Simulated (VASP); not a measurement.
Write the native input for VASP 6.6.1 that does the following.

| Item | Value |
| --- | --- |
| Task | single point |
| Functional | PBE |
| Potentials or basis | VASP PAW PBE potentials, release 64 (Pb_d, Tl_d, Zr_sv, S) |
| Cutoff | 520 eV |
| k mesh | 2 × 2 × 3 |
| Occupations | gaussian, width 0.1 eV |
| Spin | no spin polarisation |
| Dipole correction | no |
| Further INCAR settings | LREAL = Auto; ALGO = Fast; EDIFF = 1e-06; NBANDS = 86 |

The structure of Zr2Tl4Pb2S7 (a cell with a defect) lies in POSCAR:

```
Zr2Tl4Pb2S7
1.0
   -0.0819050000      8.0771690000      0.0561090000
    7.8103390000     -4.1156380000     -0.0668620000
    2.2523800000     -0.0656010000     -6.3577210000
Pb Tl Zr S
2 4 2 7
Direct
    0.6226293062     -0.0003563501      0.7633990126
    0.3877289286      1.0014480517      0.2473197963
    0.6273999494      0.5049050367      0.7603400374
    0.1213416586      0.4984382790      0.7332748290
    0.3810423944      0.5046799960      0.2221558627
    0.8776605757      0.4943165464      0.2752981240
    0.1218798167      0.0007545068      0.7467965497
    0.8795004449      0.9922741234      0.2517284823
    0.1906619541      0.1893558796      0.9948563548
   -0.0024544408      0.8160906517      0.4892359748
    0.8011093561      0.8019033380      1.0115974866
    0.9755960224      0.1964393900      0.4734764842
    0.4621304477      0.2292078822      0.5183008785
    0.2350538191      0.7972269325      0.9587500690
    0.5381356039      0.7771829450      0.4721506723
```

The cell was built by a generator and needn't be a form met in nature.

The input as run:

INCAR

```
SYSTEM = Zr2Tl4Pb2S7
PREC = Accurate
ENCUT = 520
EDIFF = 1E-6
ISMEAR = 0
SIGMA = 0.1
LREAL = Auto
LASPH = .True.
NELM = 100
ALGO = Fast
ISIF = 2
LWAVE = .False.
LCHARG = .False.
GGA = PE
NBANDS = 86
```

KPOINTS

```
regular mesh
0
Gamma
  2 2 3
  0 0 0
```

Potentials or basis: VASP PAW PBE potentials, release 64 (Pb_d, Tl_d, Zr_sv, S).

Launch:

```sh
$ cat potpaw_PBE.64/Pb_d/POTCAR potpaw_PBE.64/Tl_d/POTCAR potpaw_PBE.64/Zr_sv/POTCAR potpaw_PBE.64/S/POTCAR > POTCAR
$ mpirun -np 1 vasp_std > vasp.out
```

It gave:

| Quantity | Value |
| --- | --- |
| Pressure | 1.9 GPa |
| Largest force | 0.950 eV/Å |
| Band gap on the k mesh | 0.15 eV, indirect (least direct gap 0.24 eV) |

Caveat: the k mesh is coarse (spacing up to 0.45 Å⁻¹), so the values aren't converged; spin-orbit coupling is left out, which as a rule narrows the gap of such compounds by several tenths of an eV.

Run time: 30 min on 1 thread of Intel(R) Xeon(R) Platinum 8259CL CPU @ 2.50GHz (Skylake/Cascade Lake), on a shared host, peak memory 0.6 GiB.
